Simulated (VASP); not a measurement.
# PmN (F-43m) in VASP: notebook

The runs below take PmN through single point, with PBE+U.

All numbers are computed with VASP 6.6.1; they aren't measurements. Logs are shortened: lines on timing, memory, paths and dates and some standing lists are left out, and cuts for length are marked.

## Step 1: The cell of the first run

The structure is cubic, space group F-43m (No. 216). Conventional cell: a = 5.344 Å, b = 5.344 Å, c = 5.344 Å, α = 90.00°, β = 90.00°, γ = 90.00°. Pm (site symmetry -43m) has 4 N at 2.31 Å within 3.1 Å. N (site symmetry -43m) has 4 Pm at 2.31 Å within 3.1 Å.

## Step 2: Single point, PBE+U, collinear spin (19.07 Å³/atom)

File INCAR:

```
ALGO = Normal
EDIFF = 1E-6
ENCUT = 600
GGA = PE
GGA_COMPAT = False
ISIF = 2
ISMEAR = 0
ISPIN = 2
LASPH = True
LCHARG = False
LDAU = True
LDAUJ = 0 0
LDAUL = 3 -1
LDAUPRINT = 1
LDAUTYPE = 2
LDAUU = 6 0
LMAXMIX = 6
LORBIT = 11
LREAL = False
LWAVE = False
MAGMOM = 4.22 -0.11
NBANDS = 21
NELM = 200
PREC = Accurate
SIGMA = 0.05
```

File KPOINTS:

```
k-points
0
Gamma
  8 8 8
```

File POSCAR:

```
PmN
1.0
    0.0000000000      2.6717929016      2.6717929016
    2.6717929016      0.0000000000      2.6717929016
    2.6717929016      2.6717929016      0.0000000000
Pm N
1 1
Direct
    0.0000000000      0.0000000000      0.0000000000
    0.2500000000      0.2500000000      0.2500000000
```

Potentials or basis: VASP PAW PBE potentials, release 64 (Pm, N).

Command:

```
$ cat potpaw_PBE.64/Pm/POTCAR potpaw_PBE.64/N/POTCAR > POTCAR
$ mpirun -np 1 vasp_std > vasp.out
```

OUTCAR:

```text
EDIFF = 1E-6
   ENCUT = 600
   GGA = PE
   ISIF = 2
   ISMEAR = 0
   ISPIN = 2
   LASPH = True
   LORBIT = 11
   LREAL = False
   NELM = 200
   PREC = Accurate

 ion  position               nearest neighbor table
   1  0.000  0.000  0.000-   2 2.31   2 2.31   2 2.31   2 2.31
   2  0.250  0.250  0.250-   1 2.31   1 2.31   1 2.31   1 2.31

  LATTYP: Found a face centered cubic cell.
 ALAT       =     5.3435858032

  Lattice vectors:

 A1 = (   0.0000000000,   2.6717929016,   2.6717929016)
 A2 = (   2.6717929016,   0.0000000000,   2.6717929016)
 A3 = (   2.6717929016,   2.6717929016,   0.0000000000)

Analysis of symmetry for initial positions (statically):
=====================================================================
 Subroutine PRICEL returns:
 Original cell was already a primitive cell.

 Routine SETGRP: Setting up the symmetry group for a
 face centered cubic supercell.

 Subroutine GETGRP returns: Found 24 space group operations
 (whereof 24 operations were pure point group operations)
 out of a pool of 48 trial point group operations.

The static configuration has the point symmetry T_d .

Analysis of symmetry for dynamics (positions and initial velocities):
=====================================================================
 Subroutine PRICEL returns:
 Original cell was already a primitive cell.

 Routine SETGRP: Setting up the symmetry group for a
 face centered cubic supercell.

 Subroutine GETGRP returns: Found 24 space group operations
 (whereof 24 operations were pure point group operations)
 out of a pool of 48 trial point group operations.

The dynamic configuration has the point symmetry T_d .

Analysis of structural, dynamic, and magnetic symmetry:
=====================================================================
 Subroutine PRICEL returns:
 Original cell was already a primitive cell.

 Routine SETGRP: Setting up the symmetry group for a
 face centered cubic supercell.

 Subroutine GETGRP returns: Found 24 space group operations
 (whereof 24 operations were pure point group operations)
 out of a pool of 48 trial point group operations.

The overall configuration has the point symmetry T_d .

 Subroutine INISYM returns: Found 24 space group operations
 (whereof 24 operations are pure point group operations),
 and found     1 'primitive' translations

----------------------------------------------------------------------------------------

                                     Primitive cell

  volume of cell :      38.1451

  direct lattice vectors                    reciprocal lattice vectors
     0.000000000  2.671792902  2.671792902    -0.187140253  0.187140253  0.187140253
     2.671792902  0.000000000  2.671792902     0.187140253 -0.187140253  0.187140253
     2.671792902  2.671792902  0.000000000     0.187140253  0.187140253 -0.187140253

[... 108 lines left out ...]
 LDA+U is selected, type is set to LDAUTYPE =  2
   angular momentum for each species LDAUL =     3   -1
   U (eV)           for each species LDAUU =   6.0  0.0
   J (eV)           for each species LDAUJ =   0.0  0.0
   GGA     = PE    functional components
   LHFCALC =     F    Hartree Fock is set to
   AEXX    =    0.0000 exact exchange contribution
   IVDW    =     0    specifies the selected vdW correction
   LEPSILON=     F    determine dielectric tensor
   LRPA    =     F    only Hartree local field effects (RPA)
 spin polarized calculation
 Gauss-broadening in eV      SIGMA  =   0.05
  energy-cutoff  :      600.00
  volume of cell :       38.15
 maximum number of plane-waves:      1287
   NGX = 15   NGY = 15   NGZ = 15

atom =   1  type =  1  l = 3

 onsite density matrix

spin component  1

  0.3759  0.0000 -0.4722  0.0000 -0.0000 -0.0000  0.0000
  0.0000  0.9732  0.0000  0.0000 -0.0000 -0.0000 -0.0000
 -0.4722  0.0000  0.6197 -0.0000 -0.0000 -0.0000  0.0000
  0.0000  0.0000 -0.0000  0.0101 -0.0000  0.0000 -0.0000
 -0.0000 -0.0000 -0.0000 -0.0000  0.6197 -0.0000  0.4722
 -0.0000 -0.0000 -0.0000  0.0000 -0.0000  0.9855  0.0000
  0.0000 -0.0000  0.0000 -0.0000  0.4722  0.0000  0.3759

spin component  2

  0.0069  0.0000 -0.0009  0.0000 -0.0000 -0.0000  0.0000
  0.0000  0.0103 -0.0000  0.0000  0.0000 -0.0000 -0.0000
 -0.0009 -0.0000  0.0073  0.0000  0.0000  0.0000  0.0000
  0.0000  0.0000  0.0000  0.0062 -0.0000 -0.0000 -0.0000
 -0.0000  0.0000  0.0000 -0.0000  0.0073  0.0000  0.0009
 -0.0000 -0.0000  0.0000 -0.0000  0.0000  0.0080  0.0000
  0.0000 -0.0000  0.0000 -0.0000  0.0009  0.0000  0.0069

 occupancies and eigenvectors

  o =  0.0062  v =  0.0000  0.0000  0.0000  0.0000  0.0000  0.0000  0.0000 -0.0006 -0.0000 -0.0004  1.0000 -0.0007  0.0000  0.0009      0.0000  0.0000  0.0000  0.0000  0.0000  0.0000  0.0000  0.0000  0.0000  0.0000  0.0000  0.0000  0.0000  0.0000
  o =  0.0062  v =  0.0000  0.0000  0.0000  0.0000  0.0000  0.0000  0.0000 -0.0028 -0.0000 -0.0022 -0.0012 -0.6124 -0.0000  0.7906      0.0000  0.0000  0.0000  0.0000  0.0000  0.0000  0.0000  0.0000  0.0000  0.0000  0.0000  0.0000  0.0000  0.0000
  o =  0.0062  v =  0.0000  0.0000  0.0000  0.0000  0.0000  0.0000  0.0000  0.7906 -0.0000  0.6124  0.0007 -0.0022  0.0000  0.0028      0.0000  0.0000  0.0000  0.0000  0.0000  0.0000  0.0000  0.0000  0.0000  0.0000  0.0000  0.0000  0.0000  0.0000
  o =  0.0080  v =  0.0000  0.0000  0.0000  0.0000  0.0000  0.0000  0.0000  0.0011  0.0000 -0.0015  0.0000  0.7906  0.0008  0.6124      0.0000  0.0000  0.0000  0.0000  0.0000  0.0000  0.0000  0.0000  0.0000  0.0000  0.0000  0.0000  0.0000  0.0000
  o =  0.0080  v =  0.0000  0.0000  0.0000  0.0000  0.0000  0.0000  0.0000 -0.6124  0.0000  0.7906  0.0000  0.0015 -0.0020  0.0011      0.0000  0.0000  0.0000  0.0000  0.0000  0.0000  0.0000  0.0000  0.0000  0.0000  0.0000  0.0000  0.0000  0.0000
  o =  0.0080  v =  0.0000  0.0000  0.0000  0.0000  0.0000  0.0000  0.0000 -0.0012  0.0000  0.0016 -0.0000 -0.0007  1.0000 -0.0005      0.0000  0.0000  0.0000  0.0000  0.0000  0.0000  0.0000  0.0000  0.0000  0.0000  0.0000  0.0000  0.0000  0.0000
  o =  0.0101  v =  0.7906 -0.0000  0.6124  0.0001  0.0005  0.0000 -0.0007  0.0000  0.0000  0.0000  0.0000  0.0000  0.0000  0.0000      0.0000  0.0000  0.0000  0.0000  0.0000  0.0000  0.0000  0.0000  0.0000  0.0000  0.0000  0.0000  0.0000  0.0000
  o =  0.0101  v = -0.0007 -0.0000 -0.0005  0.0619  0.6112  0.0000 -0.7891  0.0000  0.0000  0.0000  0.0000  0.0000  0.0000  0.0000      0.0000  0.0000  0.0000  0.0000  0.0000  0.0000  0.0000  0.0000  0.0000  0.0000  0.0000  0.0000  0.0000  0.0000
  o =  0.0101  v =  0.0000  0.0000  0.0000 -0.9981  0.0379 -0.0000 -0.0489  0.0000  0.0000  0.0000  0.0000  0.0000  0.0000  0.0000      0.0000  0.0000  0.0000  0.0000  0.0000  0.0000  0.0000  0.0000  0.0000  0.0000  0.0000  0.0000  0.0000  0.0000
  o =  0.0103  v =  0.0000  0.0000  0.0000  0.0000  0.0000  0.0000  0.0000  0.0000  1.0000 -0.0000  0.0000 -0.0000 -0.0000  0.0000      0.0000  0.0000  0.0000  0.0000  0.0000  0.0000  0.0000  0.0000  0.0000  0.0000  0.0000  0.0000  0.0000  0.0000
  o =  0.9732  v =  0.0000  1.0000 -0.0000 -0.0000 -0.0000 -0.0000 -0.0000  0.0000  0.0000  0.0000  0.0000  0.0000  0.0000  0.0000      0.0000  0.0000  0.0000  0.0000  0.0000  0.0000  0.0000  0.0000  0.0000  0.0000  0.0000  0.0000  0.0000  0.0000
  o =  0.9855  v =  0.0006 -0.0000 -0.0008 -0.0000 -0.2673  0.9411 -0.2071  0.0000  0.0000  0.0000  0.0000  0.0000  0.0000  0.0000      0.0000  0.0000  0.0000  0.0000  0.0000  0.0000  0.0000  0.0000  0.0000  0.0000  0.0000  0.0000  0.0000  0.0000
  o =  0.9855  v = -0.6124  0.0000  0.7906 -0.0000 -0.0002  0.0011 -0.0001  0.0000  0.0000  0.0000  0.0000  0.0000  0.0000  0.0000      0.0000  0.0000  0.0000  0.0000  0.0000  0.0000  0.0000  0.0000  0.0000  0.0000  0.0000  0.0000  0.0000  0.0000
  o =  0.9855  v =  0.0001  0.0000 -0.0001 -0.0000  0.7440  0.3382  0.5763  0.0000  0.0000  0.0000  0.0000  0.0000  0.0000  0.0000      0.0000  0.0000  0.0000  0.0000  0.0000  0.0000  0.0000  0.0000  0.0000  0.0000  0.0000  0.0000  0.0000  0.0000

 number of electron      19.9999997 magnetization       4.0000131

 Free energy of the ion-electron system (eV)
  ---------------------------------------------------
  ext. energy  EPLUGINS =         0.00000000
  ---------------------------------------------------
  free energy    TOTEN  =       -16.87651203 eV

  energy without entropy =      -16.87651203  energy(sigma->0) =      -16.87651203

 E-fermi :   5.4023     XC(G=0): -10.3101

 val. band max:        5.1920250983   @ k =   0.5000   0.5000   0.0000
 cond. band min:       6.7621106256   @ k =   0.0000   0.0000   0.0000
 fundamental gap:      1.5700855273
 Fermi energy:         5.4023233999

 spin component 1

 k-point     1 :       0.0000    0.0000    0.0000
  band No.  band energies     occupation
      1     -32.9182      1.00000
      2     -12.7906      1.00000
      3     -12.7906      1.00000
      4     -12.7906      1.00000
      5      -6.9335      1.00000
      6       1.3714      1.00000
[... 1145 lines left out ...]
     20      14.2533      0.00000
     21      15.1107      0.00000

 [... further k-points ...]
[... 5 lines left out ...]
  --------------------------------------------------------------------------------------
  -------------------------------------------------------------------------------------
  Total        1.6694646      1.6694646      1.6694646     -0.0000000      0.0000000     -0.0000000
  in kB       70.1212147     70.1212147     70.1212147     -0.0000000      0.0000000     -0.0000000
  external PRESSURE =      70.1212147 kB  Pullay stress =       0.0000000 kB

 VOLUME and BASIS-vectors are now :
 -----------------------------------------------------------------------------
  energy-cutoff  :      600.00
  volume of cell :       38.15
      direct lattice vectors                 reciprocal lattice vectors
     0.000000000  2.671792902  2.671792902    -0.187140253  0.187140253  0.187140253
     2.671792902  0.000000000  2.671792902     0.187140253 -0.187140253  0.187140253
     2.671792902  2.671792902  0.000000000     0.187140253  0.187140253 -0.187140253

 POSITION                                       TOTAL-FORCE (eV/Angst)
 -----------------------------------------------------------------------------------
      0.00000      0.00000      0.00000        -0.000000     -0.000000      0.000000
      1.33590      1.33590      1.33590         0.000000      0.000000     -0.000000
 -----------------------------------------------------------------------------------
    total drift:                                0.000000      0.000000      0.000000

  FREE ENERGIE OF THE ION-ELECTRON SYSTEM (eV)
  ---------------------------------------------------
  free  energy   TOTEN  =       -16.8765120251 eV

  energy  without entropy=      -16.8765120251  energy(sigma->0) =      -16.87651203

 total charge

# of ion       s       p       d       f       tot
--------------------------------------------------
    1        2.027   5.598   0.723   4.008  12.355
    2        1.263   2.414   0.000   0.000   3.678
--------------------------------------------------
tot          3.290   8.012   0.723   4.008  16.033

 magnetization (x)

# of ion       s       p       d       f       tot
--------------------------------------------------
    1       -0.008   0.011   0.050   3.904   3.956
    2       -0.007  -0.062   0.000   0.000  -0.069
--------------------------------------------------
tot         -0.015  -0.051   0.050   3.904   3.887
```

Run time: 1.7 min. Hardware: 1 thread of Intel Xeon 8481C, shared host; peak memory 0.22 GiB.

What came out:

```
Free energy                                           : -16.8765 eV
Pressure                                              : 7.0 GPa
Band gap on the k mesh                                : 1.57 eV (least direct gap 1.73 eV)
Net moment                                            : 4.00 μB per cell
Site moments                                          : Pm +3.96; N -0.07 μB
Valence electrons inside the program's atomic spheres : Pm 12.36; N 3.68
```

Eigenvalues of the final occupation matrices:
```tsv
site	spin	trace	eigenvalues
site 1 f	1	3.96	0.01 0.01 0.01 0.97 0.99 0.99 0.99
site 1 f	2	0.05	0.01 0.01 0.01 0.01 0.01 0.01 0.01
```

Caveat: the magnetic or orbital state may not be the lowest; the cell stands under pressure; spin-orbit coupling is left out, which moves the levels of the heavy elements.

## Step 3: Single point, PBE+U, collinear spin, ferromagnetic start

This run uses another cell than the first one, of 20.18 Å³/atom.

File INCAR:

```
SYSTEM = PmN
PREC     = Accurate       ! precision mode
ENCUT    = 600            ! plane-wave cutoff, eV
EDIFF    = 1E-6           ! SCF threshold, eV
ISMEAR   = 0              ! smearing method
SIGMA    = 0.05           ! smearing width, eV
LREAL    = .False.        ! projectors in reciprocal space
LASPH    = .True.         ! aspherical terms in the spheres
NELM     = 200            ! most SCF steps
ALGO     = Normal         ! electronic algorithm
ISIF     = 2              ! what is computed and relaxed
LWAVE    = .False.        ! write WAVECAR
LCHARG   = .False.        ! write CHGCAR
ISPIN    = 2              ! spin polarisation
MAGMOM   = 4.25 0         ! initial moments
LORBIT   = 11             ! projections on sites
LMAXMIX  = 6              ! l up to which the mixer works
LDAU     = .True.         ! DFT+U
LDAUTYPE = 2            
LDAUL    = 3 -1           ! shell
LDAUU    = 6 0            ! U, eV
LDAUJ    = 0 0          
LDAUPRINT= 1            
GGA      = PE             ! functional
NBANDS   = 21             ! bands
GGA_COMPAT= .False.
```

File KPOINTS:

```
Automatic mesh
0
Gamma
  6 6 6
  0 0 0
```

File POSCAR:

```
PmN
1.0
    0.0000000000      2.7226523385      2.7226523385
    2.7226523385      0.0000000000      2.7226523385
    2.7226523385      2.7226523385      0.0000000000
Pm N
1 1
Direct
    0.0000000000      0.0000000000      0.0000000000
    0.2500000000      0.2500000000      0.2500000000
```

Potentials or basis: VASP PAW PBE potentials, release 64 (Pm, N).

Command:

```
$ cat potpaw_PBE.64/Pm/POTCAR potpaw_PBE.64/N/POTCAR > POTCAR
$ mpirun -np 1 vasp_std > vasp.out
```

Wall time 44 s (1 thread of Intel Xeon 8481C, shared host); peak memory 0.22 GiB.

It converged, with:

```
Free energy                                           : -16.9293 eV
Pressure                                              : 0.6 GPa
Band gap on the k mesh                                : 1.52 eV (least direct gap 1.68 eV)
Net moment                                            : 4.00 μB per cell
Site moments                                          : Pm +3.96; N -0.07 μB
Valence electrons inside the program's atomic spheres : Pm 12.29; N 3.65
```

Levels at points of the mesh, in eV from the valence-band top:
Spin up:
| k point | band 9 | band 10 | band 11 | band 12 | band 13 | band 14 | band 15 | band 16 |
| --- | --- | --- | --- | --- | --- | --- | --- | --- |
| (0.00, 0.00, 0.00) | -3.38 | -2.01 | -2.01 | -2.01 | 1.73 | 2.14 | 2.14 | 2.14 |
| (0.50, 0.00, 0.00) | -3.41 | -1.37 | -1.37 | -1.21 | 1.93 | 2.26 | 2.26 | 3.77 |
| (0.50, 0.50, 0.00) | -3.64 | -2.48 | 0.00 | 0.00 | 1.68 | 2.24 | 2.24 | 2.56 |
Spin down:
| k point | band 6 | band 7 | band 8 | band 9 | band 10 | band 11 |
| --- | --- | --- | --- | --- | --- | --- |
| (0.00, 0.00, 0.00) | -1.88 | -1.88 | -1.88 | 1.52 | 4.16 | 4.16 |
| (0.50, 0.00, 0.00) | -1.35 | -1.35 | -1.11 | 3.33 | 4.17 | 4.31 |
| (0.50, 0.50, 0.00) | -2.71 | -0.11 | -0.11 | 2.42 | 4.16 | 4.39 |

Eigenvalues of the final occupation matrices:
```tsv
site	spin	trace	eigenvalues
site 1 f	1	3.96	0.01 0.01 0.01 0.98 0.99 0.99 0.99
site 1 f	2	0.05	0.01 0.01 0.01 0.01 0.01 0.01 0.01
```

Caveat: the magnetic or orbital state may not be the lowest; spin-orbit coupling is left out, which moves the levels of the heavy elements.

[end of part 1 of 2]
